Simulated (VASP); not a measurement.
Computed with PBE GGA, VASP's PBE PAW potentials (set 64) (plane waves; VASP).

VASP input:

**INCAR**
```
# general
SYSTEM   =  Na2S
PREC     =  Accurate
ENCUT    =  500
LREAL    =  .FALSE.
LASPH    =  .TRUE.

# electronic loop
EDIFF    =  1E-6
NELM     =  100
ALGO     =  Normal

# smearing
ISMEAR   =  0
SIGMA    =  0.05

# functional
GGA      =  PE

# ions
IBRION   =  2
NSW      =  40
ISIF     =  3
EDIFFG   =  -0.02
PSTRESS  =  50

# output
LWAVE    =  .FALSE.
LCHARG   =  .FALSE.
```

**KPOINTS**
```
kpoints
0
G
  6 6 6
0 0 0
```

### POSCAR
```
Na2S
1
    0.0000000000     3.2799515277     3.2799515277
    3.2799515277     0.0000000000     3.2799515277
    3.2799515277     3.2799515277     0.0000000000
Na S
2 1
Direct
  0.2500000000   0.2500000000   0.2500000000
  0.7500000000   0.7500000000   0.7500000000
  0.0000000000   0.0000000000   0.0000000000
```

POTCAR, in this order: Na_pv S (PBE.64 set). Program: vasp_std.

The resulting files:

### OSZICAR
```
       N       E                     dE             d eps       ncg     rms          rms(c)
DAV:   1     0.143645054834E+03    0.14365E+03   -0.10358E+04   456   0.146E+03
DAV:   2     0.151178087805E+01   -0.14213E+03   -0.13884E+03   472   0.358E+02
DAV:   3    -0.106226666258E+02   -0.12134E+02   -0.12082E+02   556   0.103E+02
DAV:   4    -0.108243658207E+02   -0.20170E+00   -0.20159E+00   538   0.151E+01
DAV:   5    -0.108286666148E+02   -0.43008E-02   -0.43006E-02   578   0.219E+00    0.369E+00
DAV:   6    -0.100174424040E+02    0.81122E+00   -0.18060E+00   512   0.663E+00    0.297E+00
DAV:   7    -0.996503617699E+01    0.52406E-01   -0.23661E-01   492   0.244E+00    0.194E+00
DAV:   8    -0.997406483949E+01   -0.90287E-02   -0.17751E-02   454   0.127E+00    0.575E-01
DAV:   9    -0.997404876955E+01    0.16070E-04   -0.43503E-04   604   0.190E-01    0.446E-01
DAV:  10    -0.997585139039E+01   -0.18026E-02   -0.41112E-03   448   0.404E-01    0.144E-01
DAV:  11    -0.997588299518E+01   -0.31605E-04   -0.13976E-04   520   0.104E-01    0.457E-02
DAV:  12    -0.997590992888E+01   -0.26934E-04   -0.58636E-05   448   0.588E-02    0.233E-02
DAV:  13    -0.997591122600E+01   -0.12971E-05   -0.49264E-06   526   0.152E-02    0.788E-03
DAV:  14    -0.997591100224E+01    0.22376E-06   -0.95567E-07   356   0.964E-03
   1 F= -.77735338E+01 E0= -.77735338E+01  d E =-.777353E+01
       N       E                     dE             d eps       ncg     rms          rms(c)
DAV:   1    -0.111065249236E+02   -0.11306E+01   -0.29414E+01   544   0.890E+01    0.831E+00
DAV:   2    -0.101433713354E+02    0.96315E+00   -0.15987E+00   544   0.160E+01    0.359E+00
DAV:   3    -0.991967842782E+01    0.22369E+00   -0.42964E-01   532   0.904E+00    0.192E+00
DAV:   4    -0.989840971168E+01    0.21269E-01   -0.19592E-02   454   0.138E+00    0.821E-01
DAV:   5    -0.989392375300E+01    0.44860E-02   -0.14077E-03   526   0.453E-01    0.307E-01
DAV:   6    -0.989382698344E+01    0.96770E-04   -0.14868E-04   528   0.215E-01    0.137E-01
DAV:   7    -0.989382147517E+01    0.55083E-05   -0.43379E-05   484   0.699E-02    0.201E-02
DAV:   8    -0.989382090527E+01    0.56989E-06   -0.25644E-06   392   0.283E-02
   2 F= -.79126150E+01 E0= -.79126150E+01  d E =-.139081E+00
       N       E                     dE             d eps       ncg     rms          rms(c)
DAV:   1    -0.990311142248E+01   -0.92899E-02   -0.11717E+00   544   0.192E+01    0.153E+00
DAV:   2    -0.986763091244E+01    0.35481E-01   -0.54969E-02   544   0.309E+00    0.693E-01
DAV:   3    -0.985894402437E+01    0.86869E-02   -0.16113E-02   532   0.183E+00    0.319E-01
DAV:   4    -0.985820907732E+01    0.73495E-03   -0.58562E-04   460   0.241E-01    0.154E-01
DAV:   5    -0.985803973948E+01    0.16934E-03   -0.25881E-05   586   0.726E-02    0.513E-02
DAV:   6    -0.985803785497E+01    0.18845E-05   -0.38692E-06   514   0.361E-02    0.252E-02
DAV:   7    -0.985803818916E+01   -0.33419E-06   -0.13311E-06   332   0.137E-02
   3 F= -.79173573E+01 E0= -.79173573E+01  d E =-.143823E+00
```

**OUTCAR**
```
------------------------ aborting loop because EDIFF is reached ----------------------------------------
  FORCE on cell =-STRESS in cart. coord.  units (eV):
  Direction    XX          YY          ZZ          XY          YZ          ZX
  --------------------------------------------------------------------------------------
  Total        1.8939208      1.8939208      1.8939208      0.0000000      0.0000000     -0.0000000
  in kB       48.7952670     48.7952670     48.7952670      0.0000000      0.0000000     -0.0000000
  external PRESSURE =      -1.2047330 kB  Pullay stress =      50.0000000 kB
  volume of cell :       62.19
      direct lattice vectors                 reciprocal lattice vectors
     0.000000000  3.144523927  3.144523927    -0.159006581  0.159006581  0.159006581
     3.144523927 -0.000000000  3.144523927     0.159006581 -0.159006581  0.159006581
     3.144523927  3.144523927  0.000000000     0.159006581  0.159006581 -0.159006581
 POSITION                                       TOTAL-FORCE (eV/Angst)
 -----------------------------------------------------------------------------------
      1.57226      1.57226      1.57226        -0.000000     -0.000000     -0.000000
      4.71679      4.71679      4.71679         0.000000      0.000000      0.000000
      0.00000      0.00000      0.00000         0.000000      0.000000     -0.000000
 -----------------------------------------------------------------------------------
    total drift:                                0.000000      0.000000      0.000000
  FREE ENERGIE OF THE ION-ELECTRON SYSTEM (eV)
  ---------------------------------------------------
  free  energy   TOTEN  =        -9.8580381892 eV

  energy  without entropy=       -9.8580381892  energy(sigma->0) =       -9.85803819
  enthalpy is  TOTEN    =        -7.9173573030 eV   P V=        1.9406808861

 reached required accuracy - stopping structural energy minimisation
```
(Selected blocks of OUTCAR.)

### CONTCAR
```
Na2S
   1.00000000000000
     0.0000000000000000    3.1445239267132665    3.1445239267132665
     3.1445239267132665   -0.0000000000000000    3.1445239267132665
     3.1445239267132665    3.1445239267132665    0.0000000000000000
  Na              S
     2     1
Direct
     0.2500000000000000    0.2500000000000000    0.2500000000000000
     0.7500000000000000    0.7500000000000000    0.7500000000000000
     0.0000000000000000    0.0000000000000000    0.0000000000000000
```

Energy and stress use the plane-wave basis of the starting cell.

The compound is Na2S in the antifluorite structure. This run relaxes it under an external pressure of 5 GPa. Symmetry was kept, so distortions that lower it aren't found.
